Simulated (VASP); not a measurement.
# LaW (Pm-3m) in VASP: single point with PBE

Aim: the single point of LaW with PBE.

Everything below comes from runs of VASP 6.6.1. Logs are shortened: lines on timing, memory, paths and dates and some standing lists are left out, and cuts for length are marked.

**1. The structure**

Symmetry: Pm-3m, No. 221, cubic system. Conventional cell: a = 3.688 Å, b = 3.688 Å, c = 3.688 Å, α = 90.00°, β = 90.00°, γ = 90.00°. La (site symmetry m-3m) has 8 W at 3.19 Å as nearest neighbours. Around W (site symmetry m-3m) lie 8 La at 3.19 Å.

The cell was built by a generator and needn't be a form met in nature.

**2. Single point, PBE**

Contents of INCAR:

```
PREC = Accurate
ENCUT = 520
EDIFF = 1E-6
ISMEAR = 0
SIGMA = 0.1
LREAL = False
LASPH = True
NELM = 60
ALGO = Fast
ISIF = 2
LWAVE = False
LCHARG = True
GGA = PE
LELF = True
LVHAR = True
NBANDS = 20
```

Contents of KPOINTS:

```
Automatic mesh
0
Gamma
  6 6 6
```

Contents of POSCAR:

```
LaW
1.0
    3.6879569500      0.0000000000      0.0000000000
    0.0000000000      3.6879569500      0.0000000000
    0.0000000000      0.0000000000      3.6879569500
La W
1 1
Direct
    0.0000000000      0.0000000000      0.0000000000
    0.5000000000      0.5000000000      0.5000000000
```

Potentials or basis: VASP PAW PBE potentials, release 64 (La, W_sv).

Launch:

```
> cat potpaw_PBE.64/La/POTCAR potpaw_PBE.64/W_sv/POTCAR > POTCAR
> mpirun -np 1 vasp_std > vasp.out
```

OUTCAR:

```text
PREC = Accurate
   ENCUT = 520
   EDIFF = 1E-6
   ISMEAR = 0
   LREAL = False
   LASPH = True
   NELM = 60
   ISIF = 2
   GGA = PE

 ion  position               nearest neighbor table
   1  0.000  0.000  0.000-   2 3.19   2 3.19   2 3.19   2 3.19   2 3.19   2 3.19   2 3.19   2 3.19

   2  0.500  0.500  0.500-   1 3.19   1 3.19   1 3.19   1 3.19   1 3.19   1 3.19   1 3.19   1 3.19

  LATTYP: Found a simple cubic cell.
 ALAT       =     3.6879569500

  Lattice vectors:

 A1 = (   3.6879569500,   0.0000000000,   0.0000000000)
 A2 = (   0.0000000000,   3.6879569500,   0.0000000000)
 A3 = (   0.0000000000,   0.0000000000,   3.6879569500)

Analysis of symmetry for initial positions (statically):
=====================================================================
 Subroutine PRICEL returns:
 Original cell was already a primitive cell.

 Routine SETGRP: Setting up the symmetry group for a
 simple cubic supercell.

 Subroutine GETGRP returns: Found 48 space group operations
 (whereof 48 operations were pure point group operations)
 out of a pool of 48 trial point group operations.

The static configuration has the point symmetry O_h .

Analysis of symmetry for dynamics (positions and initial velocities):
=====================================================================
 Subroutine PRICEL returns:
 Original cell was already a primitive cell.

 Routine SETGRP: Setting up the symmetry group for a
 simple cubic supercell.

 Subroutine GETGRP returns: Found 48 space group operations
 (whereof 48 operations were pure point group operations)
 out of a pool of 48 trial point group operations.

The dynamic configuration has the point symmetry O_h .

 Subroutine INISYM returns: Found 48 space group operations
 (whereof 48 operations are pure point group operations),
 and found     1 'primitive' translations

----------------------------------------------------------------------------------------

                                     Primitive cell

  volume of cell :      50.1600

  direct lattice vectors                    reciprocal lattice vectors
     3.687956950  0.000000000  0.000000000     0.271152840  0.000000000  0.000000000
     0.000000000  3.687956950  0.000000000     0.000000000  0.271152840  0.000000000
     0.000000000  0.000000000  3.687956950     0.000000000  0.000000000  0.271152840

  length of vectors
     3.687956950  3.687956950  3.687956950     0.271152840  0.271152840  0.271152840

  position of ions in fractional coordinates (direct lattice)
     0.000000000  0.000000000  0.000000000
     0.500000000  0.500000000  0.500000000

  ion indices of the primitive-cell ions
   primitive index   ion index
                 1           1
                 2           2

----------------------------------------------------------------------------------------

 KPOINTS: Automatic mesh

Automatic generation of k-mesh.
 Grid dimensions read from file:
 generate k-points for:    6    6    6

 Generating k-lattice:

  Cartesian coordinates                     Fractional coordinates (reciprocal lattice)
     0.045192140  0.000000000  0.000000000     0.166666667  0.000000000  0.000000000
     0.000000000  0.045192140  0.000000000     0.000000000  0.166666667  0.000000000
     0.000000000  0.000000000  0.045192140     0.000000000  0.000000000  0.166666667

  Length of vectors
     0.045192140  0.045192140  0.045192140

  Shift w.r.t. Gamma in fractional coordinates (k-lattice)
     0.000000000  0.000000000  0.000000000

 Subroutine IBZKPT returns following result:
 ===========================================

 Found     20 irreducible k-points:

 Following reciprocal coordinates:
            Coordinates               Weight
  0.000000  0.000000  0.000000      1.000000
  0.166667  0.000000  0.000000      6.000000
  0.333333  0.000000  0.000000      6.000000
  0.500000  0.000000  0.000000      3.000000
  0.166667  0.166667  0.000000     12.000000
  0.333333  0.166667  0.000000     24.000000
[... 12 lines left out ...]
  0.500000  0.500000  0.333333      6.000000
  0.500000  0.500000  0.500000      1.000000
   k-points           NKPTS =     20   k-points in BZ     NKDIM =     20   number of bands    NBANDS=     20
   number of dos      NEDOS =    301   number of ions     NIONS =      2
   total plane-waves  NPLWV =  21952
   dimension x,y,z NGX =    28 NGY =   28 NGZ =   28
   dimension x,y,z NGXF=    56 NGYF=   56 NGZF=   56
   ions per type =               1   1
   NGX,Y,Z   is equivalent  to a cutoff of  12.62, 12.62, 12.62 a.u.
   NGXF,Y,Z  is equivalent  to a cutoff of  25.24, 25.24, 25.24 a.u.
 SYSTEM =  unknown system
   PREC   = accura    normal or accurate (medium, high low for compatibility)
   ISTART =      0    job   : 0-new  1-cont  2-samecut
   ICHARG =      2    charge: 1-file 2-atom 10-const
   ISPIN  =      1    spin polarized calculation?
   LNONCOLLINEAR =      F non collinear calculations
   LSORBIT =      F    spin-orbit coupling
   LASPH  =      T    aspherical Exc in radial PAW
   ENCUT  =  520.0 eV  38.22 Ry    6.18 a.u.   6.86  6.86  6.86*2*pi/ulx,y,z
   NELM   =     60;   NELMIN=  2; NELMDL= -5     # of ELM steps
   EDIFF  = 0.1E-05   stopping-criterion for ELM
   LREAL  =      F    real-space projection
   EDIFFG = 0.1E-04   stopping-criterion for IOM
   NSW    =      0    number of steps for IOM
   IBRION =     -1    ionic relax: 0-MD 1-quasi-New 2-CG
   NFREE  =      0    steps in history (QN), initial steepest desc. (CG)
   ISIF   =      2    stress and relaxation
   ISYM   =      2    0-nonsym 1-usesym 2-fastsym
   POTIM  = 0.5000    time-step for ionic-motion
   TEBEG  =    0.0;   TEEND  =   0.0 temperature during run
   PSTRESS=    0.0 pullay stress
   NELECT =      25.0000    total number of electrons
   NUPDOWN=      -1.0000    fix difference up-down
   EMIN   =  10.00;   EMAX   =-10.00  energy-range for DOS
   EFERMI =   0.00;   METHOD = LEGACY
   ISMEAR =     0;   SIGMA  =   0.10  broadening in eV -4-tet -1-fermi 0-gaus
   EFERMI_NEDOS =   21; number of points for ismear=-14 and -15
   IALGO  =     68    algorithm
   IMIX   =      4    mixing-type and parameters
     AMIX     =   0.40;   BMIX     =  1.00
     AMIX_MAG =   1.60;   BMIX_MAG =  1.00
  volume/ion in A,a.u.               =      25.08       169.25
  Fermi-wavevector in a.u.,A,eV,Ry     =   1.297983  2.452832 22.922548  1.684760
  Thomas-Fermi vector in A             =   2.429341
   LORBIT       =      0    0 simple, 1 ext, 2 COOP (PROOUT), +10 PAW based schemes
   GGA     = PE    functional components
   LHFCALC =     F    Hartree Fock is set to
   AEXX    =    0.0000 exact exchange contribution
   IVDW    =     0    specifies the selected vdW correction
   LEPSILON=     F    determine dielectric tensor
   LRPA    =     F    only Hartree local field effects (RPA)
 non-spin polarized calculation
 RMM-DIIS sequential band-by-band and
 Gauss-broadening in eV      SIGMA  =   0.10
  energy-cutoff  :      520.00
  volume of cell :       50.16
 maximum number of plane-waves:      1376
 NGX is ok and might be reduce to    28
   NGX = 13   NGY = 13   NGZ = 13

 number of electron      25.0000000 magnetization

 Free energy of the ion-electron system (eV)
  ---------------------------------------------------
  ext. energy  EPLUGINS =         0.00000000
  ---------------------------------------------------
  free energy    TOTEN  =       -15.43035384 eV

  energy without entropy =      -15.39363360  energy(sigma->0) =      -15.41199372

 E-fermi :   8.8630     XC(G=0): -11.1932

 val. band max:        8.8612815615   @ k =   0.5000   0.1667   0.1667
 cond. band min:       8.8741905833   @ k =   0.3333   0.3333   0.1667
 fundamental gap:      0.0129090218
 Fermi energy:         8.8629766581

 k-point     1 :       0.0000    0.0000    0.0000
  band No.  band energies     occupation
      1     -64.7725      2.00000
      2     -28.9467      2.00000
      3     -28.9467      2.00000
      4     -28.9467      2.00000
      5     -22.6967      2.00000
      6      -6.1397      2.00000
[... 12 lines left out ...]
     19      12.0998      0.00000
     20      12.2939      0.00000

 k-point     2 :       0.1667    0.0000    0.0000
  band No.  band energies     occupation
      1     -64.7722      2.00000
      2     -28.9586      2.00000
      3     -28.9456      2.00000
      4     -28.9456      2.00000
      5     -22.6690      2.00000
      6      -6.4429      2.00000
[... 12 lines left out ...]
     19      12.1850      0.00000
     20      12.1872      0.00000

 k-point     3 :       0.3333    0.0000    0.0000
  band No.  band energies     occupation
      1     -64.7718      2.00000
      2     -28.9824      2.00000
      3     -28.9436      2.00000
      4     -28.9436      2.00000
      5     -22.6131      2.00000
      6      -6.9866      2.00000
[... 12 lines left out ...]
     19      12.4049      0.00000
     20      12.4065      0.00000

 k-point     4 :       0.5000    0.0000    0.0000
  band No.  band energies     occupation
      1     -64.7716      2.00000
      2     -28.9942      2.00000
      3     -28.9426      2.00000
      4     -28.9426      2.00000
      5     -22.5848      2.00000
      6      -7.2341      2.00000
[... 12 lines left out ...]
     19      12.4737      0.00000
     20      12.4918      0.00000

 k-point     5 :       0.1667    0.1667    0.0000
  band No.  band energies     occupation
      1     -64.7720      2.00000
      2     -28.9585      2.00000
      3     -28.9559      2.00000
      4     -28.9447      2.00000
      5     -22.6444      2.00000
      6      -6.4627      2.00000
[... 12 lines left out ...]
     19      12.2001      0.00000
     20      12.2648      0.00000
[... 261 lines left out ...]
      6      -6.7354      2.00000
[... 12 lines left out ...]
     19      12.3698      0.00000
     20      12.5021      0.00000

 k-point    18 :       0.5000    0.3333    0.3333
  band No.  band energies     occupation
      1     -64.7704      2.00000
      2     -28.9813      2.00000
      3     -28.9701      2.00000
      4     -28.9694      2.00000
      5     -22.4785      2.00000
      6      -6.9480      2.00000
[... 12 lines left out ...]
     19      12.4149      0.00000
     20      12.4840      0.00000

 k-point    19 :       0.5000    0.5000    0.3333
  band No.  band energies     occupation
      1     -64.7702      2.00000
      2     -28.9796      2.00000
      3     -28.9796      2.00000
      4     -28.9686      2.00000
      5     -22.4582      2.00000
      6      -6.9236      2.00000
[... 12 lines left out ...]
     19      12.4602      0.00000
     20      12.4827      0.00000

 k-point    20 :       0.5000    0.5000    0.5000
  band No.  band energies     occupation
      1     -64.7700      2.00000
      2     -28.9783      2.00000
      3     -28.9783      2.00000
      4     -28.9783      2.00000
      5     -22.4364      2.00000
      6      -6.9158      2.00000
[... 12 lines left out ...]
     19      12.4610      0.00000
     20      12.4661      0.00000

------------------------ aborting loop because EDIFF is reached ----------------------------------------

  FORCE on cell =-STRESS in cart. coord.  units (eV):
  Direction    XX          YY          ZZ          XY          YZ          ZX
  --------------------------------------------------------------------------------------
  -------------------------------------------------------------------------------------
  Total       -1.3435419     -1.3435419     -1.3435419      0.0000000      0.0000000      0.0000000
  in kB      -42.9145210    -42.9145210    -42.9145210      0.0000000      0.0000000      0.0000000
  external PRESSURE =     -42.9145210 kB  Pullay stress =       0.0000000 kB

 VOLUME and BASIS-vectors are now :
 -----------------------------------------------------------------------------
  energy-cutoff  :      520.00
  volume of cell :       50.16
      direct lattice vectors                 reciprocal lattice vectors
     3.687956950  0.000000000  0.000000000     0.271152840  0.000000000  0.000000000
     0.000000000  3.687956950  0.000000000     0.000000000  0.271152840  0.000000000
     0.000000000  0.000000000  3.687956950     0.000000000  0.000000000  0.271152840

 POSITION                                       TOTAL-FORCE (eV/Angst)
 -----------------------------------------------------------------------------------
      0.00000      0.00000      0.00000         0.000000      0.000000      0.000000
      1.84398      1.84398      1.84398         0.000000      0.000000      0.000000
 -----------------------------------------------------------------------------------
    total drift:                                0.000000      0.000000      0.000000

  FREE ENERGIE OF THE ION-ELECTRON SYSTEM (eV)
  ---------------------------------------------------
  free  energy   TOTEN  =       -15.4303538425 eV

  energy  without entropy=      -15.3936335996  energy(sigma->0) =      -15.41199372
```

Run time: 32 s. Hardware: 1 thread of Intel Xeon Platinum 8488C (Sapphire Rapids), shared host; peak memory 0.17 GiB.

What came out:

* Free energy: -15.4304 eV
* Pressure: -4.3 GPa
* Band gap on the k mesh: none (metal or under the smearing width)

Levels at points of the mesh, in eV from the Fermi level:
| k point | band 9 | band 10 | band 11 | band 12 | band 13 | band 14 | band 15 | band 16 |
| --- | --- | --- | --- | --- | --- | --- | --- | --- |
| (0.00, 0.00, 0.00) | -5.07 | -2.85 | -2.85 | 0.28 | 0.28 | 0.28 | 3.18 | 3.18 |
| (0.50, 0.00, 0.00) | -1.85 | -1.60 | -1.35 | 0.21 | 0.21 | 0.53 | 0.56 | 1.62 |
| (0.50, 0.50, 0.00) | -3.91 | -2.21 | -1.19 | -1.19 | 1.74 | 2.18 | 2.18 | 3.20 |
| (0.50, 0.50, 0.50) | -0.95 | -0.95 | -0.95 | 0.05 | 0.05 | 0.05 | 1.26 | 3.31 |

Spin-orbit coupling is left out, which matters for the levels of La, W.
